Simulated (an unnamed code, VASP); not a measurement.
# TePb: VASP beside the unnamed code

One calculation is typed for both programs; each brings its own data sets. How far apart do they land? The cell is taken from a series of runs on this material, whose earlier steps may have relaxed, scaled, displaced or heated it; both programs get it as it stands.

Program: the unnamed code. Level of theory: plane waves, with VASP 6.6.1 beside it; LDA. Results are calculated unless marked as measured.

In doubt: the program warns that the response may not be converged on this k-mesh (step 3), which bears on dielectric and field responses.

### Step 1. The structure

The cell holds 4 atoms: 2 Pb and 2 Te. Cell: a = 4.509 Å, b = 4.509 Å, c = 30.260 Å, α = 90.0°, β = 90.0°, γ = 90.0°. Vacuum lies along c.

As a file:

```xyz
4
Lattice="3.1884 3.1884 0.0000 -3.1884 3.1884 0.0000 0.0000 0.0000 30.2600" Properties=species:S:1:pos:R:3
Pb    0.0000    0.0000    6.7889
Pb    0.0000    3.1884    9.4411
Te    0.0000    3.1884    6.4712
Te    0.0000    0.0000    9.7588
```

### Step 2. VASP: zone-centre phonons, LDA

Second derivatives magnify differences that forces hide, and they need a tight electronic threshold.

Lines of VASP's logs that name or quote its potential files are left out.

The input, INCAR:

```
SYSTEM = TePb
PREC = Accurate
ENCUT = 500
EDIFF = 1E-08
NELM = 120
ISMEAR = 0
SIGMA = 0.01
LREAL = .FALSE.
ALGO = Normal
GGA = PW92
NBANDS = 26
LORBIT = 11
LWAVE = .FALSE.
LCHARG = .FALSE.
ISIF = 2
IBRION = 8
LEPSILON = .TRUE.
LASPH = .TRUE.
GGA_COMPAT = .FALSE.
EFERMI = MIDGAP
NELMDL = -8
KPAR = 2
```

The input, POSCAR:

```
TePb
1.0
    3.1883516062      3.1883516062      0.0000000000
   -3.1883516062      3.1883516062      0.0000000000
    0.0000000000      0.0000000000     30.2599944400
Pb Te
2 2
Direct
    0.0000000000      0.0000000000      0.2243523221
    0.5000000000      0.5000000000      0.3119993957
    0.5000000000      0.5000000000      0.2138542847
    0.0000000000      0.0000000000      0.3224974331
```

The input, KPOINTS:

```
Automatic mesh
0
Gamma
8 8 1
0 0 0
```

PAW data sets: Pb_d and Te (LDA family, release 64).

Started as:

```sh
$ mpirun -np 2 vasp_std
```

Numbers of over 12 decimals in the logs are rounded to 6 here.

What it wrote:

```text
[banner, memory and clock lines left out]
running    2 mpi-ranks, on    1 nodes
 distrk:  each k-point on    1 cores,    2 groups
 distr:  one band on    1 cores,    1 groups

 POSCAR found type information on POSCAR PbTe
 POSCAR found :  2 types and       4 ions
|                                                                             |
|               ----> ADVICE to this user running VASP <----                  |
|                                                                             |
|     You enforced a specific xc type in the INCAR file but a different       |
|     [... a line on the potential file left out ...]
|     I HOPE YOU KNOW WHAT YOU ARE DOING!                                     |
|                                                                             |

 LDA part: xc-table for (Slater(with rela. corr.)+PW92), standard interpolation
 POSCAR, INCAR and KPOINTS ok, starting setup
 FFT: planning ... GRIDC
 FFT: planning ... GRID_SOFT
 FFT: planning ... GRID
 WAVECAR not read
 entering main loop
       N       E                     dE             d eps       ncg     rms          rms(c)
DAV:   1     0.341111871593E+03    0.34111E+03   -0.14548E+04   916   0.108E+03
DAV:   2     0.177925040409E+02   -0.32332E+03   -0.31901E+03   960   0.309E+02
DAV:   3    -0.158108720536E+02   -0.33603E+02   -0.33507E+02   982   0.126E+02
DAV:   4    -0.171790207096E+02   -0.13681E+01   -0.13656E+01  1056   0.330E+01
DAV:   5    -0.172122379810E+02   -0.33217E-01   -0.33214E-01  1108   0.493E+00
DAV:   6    -0.172134792142E+02   -0.12412E-02   -0.12412E-02  1166   0.945E-01
DAV:   7    -0.172135088237E+02   -0.29610E-04   -0.29609E-04  1212   0.106E-01
DAV:   8    -0.172135095380E+02   -0.71434E-06   -0.71361E-06  1184   0.159E-02    0.557E+00
DAV:   9    -0.169357049336E+02    0.27780E+00   -0.57570E-01   996   0.468E+00    0.363E+00
DAV:  10    -0.169019180081E+02    0.33787E-01   -0.34230E-01  1010   0.236E+00    0.559E-01
DAV:  11    -0.168916157454E+02    0.10302E-01   -0.56626E-02   884   0.156E+00    0.659E-01
DAV:  12    -0.168927285290E+02   -0.11128E-02   -0.44888E-03   888   0.278E-01    0.773E-01
DAV:  13    -0.168935900295E+02   -0.86150E-03   -0.19907E-02   890   0.846E-01    0.892E-01
DAV:  14    -0.168915529004E+02    0.20371E-02   -0.37583E-03   896   0.433E-01    0.498E-01
[...]
DAV:  27    -0.168929576268E+02   -0.53953E-05   -0.25023E-07   718   0.250E-03    0.126E-03
DAV:  28    -0.168929604578E+02   -0.28310E-05   -0.75031E-08   710   0.117E-03    0.377E-04
DAV:  29    -0.168929616753E+02   -0.12175E-05   -0.12876E-08   734   0.371E-04    0.137E-04
DAV:  30    -0.168929621718E+02   -0.49650E-06   -0.14313E-09   642   0.374E-04    0.124E-04
DAV:  31    -0.168929622812E+02   -0.10937E-06    0.51598E-09   654   0.159E-04    0.193E-04
DAV:  32    -0.168929623191E+02   -0.37853E-07    0.59060E-09   612   0.116E-04    0.199E-05
DAV:  33    -0.168929623300E+02   -0.10940E-07    0.62394E-09   532   0.571E-05    0.369E-05
DAV:  34    -0.168929623334E+02   -0.33765E-08    0.63180E-09   482   0.429E-05
   1 F= -.16892962E+02 E0= -.16892962E+02  d E =0.000000E+00
 Linear response reoptimize wavefunctions to high precision
DAV:   1    -0.168929623352E+02   -0.18326E-08    0.63136E-09   500   0.236E-05
DAV:   2    -0.168929623353E+02   -0.32742E-10    0.63040E-09   450   0.103E-05
DAV:   3    -0.168929623353E+02   -0.12733E-10    0.63098E-09   474   0.707E-06
 Linear response G [H, r] |phi>, progress :
  Direction:   1
       N       E                     dE             d eps       ncg     rms
RMM:   1    -0.155904060829E+03   -0.15590E+03    0.68631E+02  1197   0.153E+02
RMM:   2    -0.143798064729E+03    0.12106E+02   -0.37902E+01  1265   0.316E+01
[...]
RMM:  15    -0.119832519733E+02    0.60042E-06    0.50749E-06  1728   0.316E-04    0.118E-04
RMM:  16    -0.119832530105E+02   -0.10372E-05    0.39866E-07  1261   0.164E-04    0.385E-05
RMM:  17    -0.119832523184E+02    0.69211E-06    0.30243E-07  1048   0.116E-04    0.111E-05
RMM:  18    -0.119832523267E+02   -0.83611E-08   -0.75944E-08   982   0.992E-05    0.380E-05
 change of polarisation eV/A/(eV/A) component  2 :    -3.111    23.227     0.000
 dielectric tensor                  component  2 :    -0.915     7.832     0.000
 Linear response to external field, progress :
  Direction:   3
       N       E                     dE             d eps       ncg     rms          rms(c)
RMM:   1    -0.295380902855E+01   -0.29538E+01   -0.96325E+00  1316   0.660E+00
RMM:   2    -0.314954830408E+01   -0.19574E+00   -0.64361E-02  1332   0.193E+00    0.405E+00
RMM:   3    -0.531062999301E+00    0.26185E+01   -0.33455E+00  1338   0.575E+00    0.120E+00
RMM:   4    -0.460864223107E+00    0.70199E-01   -0.12837E-01  1217   0.190E+00    0.604E-01
RMM:   5    -0.435248967693E+00    0.25615E-01   -0.96003E-02  1153   0.123E+00    0.249E-01
RMM:   6    -0.430404298929E+00    0.48447E-02   -0.15766E-02  1196   0.483E-01    0.200E-01
RMM:   7    -0.429120446949E+00    0.12839E-02   -0.29709E-03  1296   0.291E-01    0.461E-02
RMM:   8    -0.430097000354E+00   -0.97655E-03    0.28965E-04  1306   0.119E-01    0.385E-02
RMM:   9    -0.432279030509E+00   -0.21820E-02   -0.18753E-03  1342   0.106E-01    0.188E-02
RMM:  10    -0.432844358221E+00   -0.56533E-03   -0.40476E-04  1316   0.480E-02    0.132E-02
[...]
RMM:   4    -0.336499759205E+00    0.22954E-03   -0.14294E-04  1704   0.833E-02    0.499E-03
RMM:   5    -0.336516792727E+00   -0.17034E-04   -0.33939E-05  1905   0.297E-02    0.249E-03
RMM:   6    -0.336528697762E+00   -0.11905E-04   -0.68566E-06  1897   0.112E-02    0.878E-04
RMM:   7    -0.336531698437E+00   -0.30007E-05   -0.23149E-06  1908   0.392E-03    0.423E-04
RMM:   8    -0.336532186740E+00   -0.48830E-06   -0.91934E-07  1835   0.164E-03    0.798E-05
RMM:   9    -0.336531750211E+00    0.43653E-06   -0.33740E-07  1923   0.819E-04    0.376E-05
RMM:  10    -0.336532029137E+00   -0.27893E-06   -0.18819E-07  1947   0.413E-04    0.185E-05
RMM:  11    -0.336532078836E+00   -0.49699E-07   -0.10596E-07  1989   0.212E-04    0.908E-06
RMM:  12    -0.336532038535E+00    0.40301E-07   -0.21096E-08  1997   0.112E-04    0.392E-06
RMM:  13    -0.336532059857E+00   -0.21322E-07   -0.23633E-08  1987   0.672E-05    0.166E-06
RMM:  14    -0.336532046032E+00    0.13825E-07    0.16853E-08  1896   0.438E-05    0.201E-06
RMM:  15    -0.336532054523E+00   -0.84912E-08   -0.51686E-08  1731   0.316E-05    0.983E-07
 first order change of Fermi-energy  -0.35518E-04
 force on displaced ion       1 direction 1 :  -1.277   0.000  -0.001
 Born effective charge ion    1 direction 1 :   5.892   0.000  -0.000
 Linear response progress:
  Degree of freedom:   2/  4
       N       E                     dE             d eps       ncg     rms          rms(c)
RMM:   1    -0.359069138112E+00   -0.35907E+00   -0.22013E-01  1162   0.435E+00
RMM:   2    -0.360710604291E+00   -0.16415E-02   -0.13940E-02  1190   0.932E-01    0.789E-02
RMM:   3    -0.360800583845E+00   -0.89980E-04   -0.18388E-03  1389   0.290E-01    0.444E-02
RMM:   4    -0.360708900979E+00    0.91683E-04   -0.19721E-04  1326   0.101E-01    0.179E-02
RMM:   5    -0.360705677358E+00    0.32236E-05   -0.26644E-05  1357   0.366E-02    0.396E-03
RMM:   6    -0.360722893998E+00   -0.17217E-04   -0.43016E-06  1355   0.160E-02    0.194E-03
RMM:   7    -0.360740108326E+00   -0.17214E-04   -0.99176E-07  1351   0.594E-03    0.693E-04
RMM:   8    -0.360743569917E+00   -0.34616E-05   -0.98659E-07  1271   0.279E-03    0.352E-04
RMM:   9    -0.360746508467E+00   -0.29386E-05   -0.12345E-07  1336   0.145E-03    0.188E-04
RMM:  10    -0.360748236742E+00   -0.17283E-05    0.12015E-07  1262   0.918E-04    0.102E-04
RMM:  11    -0.360749647419E+00   -0.14107E-05   -0.16560E-07  1303   0.610E-04    0.675E-05
RMM:  12    -0.360749454267E+00    0.19315E-06   -0.41122E-08  1446   0.359E-04    0.441E-05
RMM:  13    -0.360749582049E+00   -0.12778E-06   -0.13122E-08  1451   0.193E-04    0.286E-05
RMM:  14    -0.360749626923E+00   -0.44874E-07    0.86730E-09  1431   0.139E-04    0.182E-05
RMM:  15    -0.360749777968E+00   -0.15104E-06   -0.63697E-09  1456   0.846E-05    0.796E-06
RMM:  16    -0.360749886412E+00   -0.10844E-06   -0.61307E-09  1485   0.752E-05    0.534E-06
RMM:  17    -0.360749886239E+00    0.17292E-09   -0.32422E-09  1478   0.495E-05    0.296E-06
 first order change of Fermi-energy  -0.24429E+00
 force on displaced ion       1 direction 3 :  -0.000  -0.000  -5.018
 Born effective charge ion    1 direction 3 :   0.000   0.000   0.212
 Linear response progress:
  Degree of freedom:   3/  4
       N       E                     dE             d eps       ncg     rms          rms(c)
RMM:   1    -0.515229882093E-01   -0.51523E-01    0.46809E-02  2161   0.820E-01
RMM:   2    -0.497209278356E-01    0.18021E-02   -0.23318E-03  1691   0.286E-01    0.497E-02
RMM:   3    -0.499916438457E-01   -0.27072E-03   -0.73424E-04  2022   0.129E-01    0.495E-02
RMM:   4    -0.500253158899E-01   -0.33672E-04   -0.39909E-05  1908   0.363E-02    0.405E-02
RMM:   5    -0.501256575712E-01   -0.10034E-03   -0.23963E-05  1878   0.254E-02    0.301E-03
RMM:   6    -0.501337885570E-01   -0.81310E-05   -0.19500E-06  1994   0.834E-03    0.109E-03
RMM:   7    -0.501337616324E-01    0.26925E-07   -0.20544E-07  1898   0.286E-03    0.423E-04
RMM:   8    -0.501330355349E-01    0.72610E-06   -0.23114E-09  1994   0.116E-03    0.437E-04
RMM:   9    -0.501332541805E-01   -0.21865E-06   -0.27162E-08  1936   0.478E-04    0.211E-04
RMM:  10    -0.501331561537E-01    0.98027E-07   -0.15156E-08  2007   0.190E-04    0.138E-04
RMM:  11    -0.501330485970E-01    0.10756E-06   -0.25075E-08  1937   0.872E-05    0.658E-05
RMM:  12    -0.501330232535E-01    0.25344E-07   -0.11112E-08  1980   0.470E-05    0.221E-05
RMM:  13    -0.501330265623E-01   -0.33088E-08   -0.11527E-08  1910   0.238E-05    0.595E-06
 first order change of Fermi-energy  -0.64726E-04
 force on displaced ion       3 direction 1 :  -1.748   0.000  -0.000
 Born effective charge ion    3 direction 1 :  -6.004   0.000   0.000
 Linear response progress:
  Degree of freedom:   4/  4
       N       E                     dE             d eps       ncg     rms          rms(c)
RMM:   1    -0.683140065250E-01   -0.68314E-01    0.56407E-02  1499   0.940E-01
RMM:   2    -0.673627713243E-01    0.95124E-03   -0.27132E-03  1209   0.332E-01    0.691E-02
RMM:   3    -0.674725030162E-01   -0.10973E-03   -0.86996E-04  1360   0.138E-01    0.441E-02
RMM:   4    -0.674592808571E-01    0.13222E-04   -0.75980E-05  1360   0.500E-02    0.253E-02
RMM:   5    -0.674619696317E-01   -0.26888E-05   -0.20406E-05  1388   0.245E-02    0.656E-03
RMM:   6    -0.674549284862E-01    0.70411E-05   -0.22299E-06  1368   0.863E-03    0.467E-03
RMM:   7    -0.674460694972E-01    0.88590E-05   -0.45115E-07  1288   0.338E-03    0.930E-04
RMM:   8    -0.674480980219E-01   -0.20285E-05   -0.34908E-08  1324   0.174E-03    0.634E-04
RMM:   9    -0.674476486355E-01    0.44939E-06   -0.10427E-08  1275   0.728E-04    0.383E-04
RMM:  10    -0.674470956814E-01    0.55295E-06   -0.20710E-08  1278   0.447E-04    0.122E-04
RMM:  11    -0.674467286672E-01    0.36701E-06   -0.36609E-08  1341   0.304E-04    0.108E-04
RMM:  12    -0.674462403288E-01    0.48834E-06   -0.60138E-08  1404   0.377E-04    0.104E-04
RMM:  13    -0.674460898663E-01    0.15046E-06    0.32237E-08  1300   0.154E-04    0.368E-05
RMM:  14    -0.674460281152E-01    0.61751E-07    0.17437E-08  1446   0.115E-04    0.240E-05
RMM:  15    -0.674460263972E-01    0.17180E-08    0.17315E-08  1358   0.577E-05    0.822E-06
 first order change of Fermi-energy  -0.47018E-01
 force on displaced ion       3 direction 3 :  -0.000  -0.000  -4.656
 Born effective charge ion    3 direction 3 :   0.000   0.000  -0.212
 Born effective charges drift removed
 Linear response finished
```

(Continued in part 2 of 3.)

[Lines on the potential files, build, host, timing and source positions are cut from VASP's logs without a mark.]

[Logs are printed without paths, hosts, clocks, repeated set-up lines and the standing remarks that a program may print on its own settings, such as how far it seeks lower states.]

[Hosts, paths, dates, database ids (printed as entryN), source tags and the programs' standing remarks are cut or masked in the printed files.]

[VASP runs that did not converge can be left out without a line of their own.]
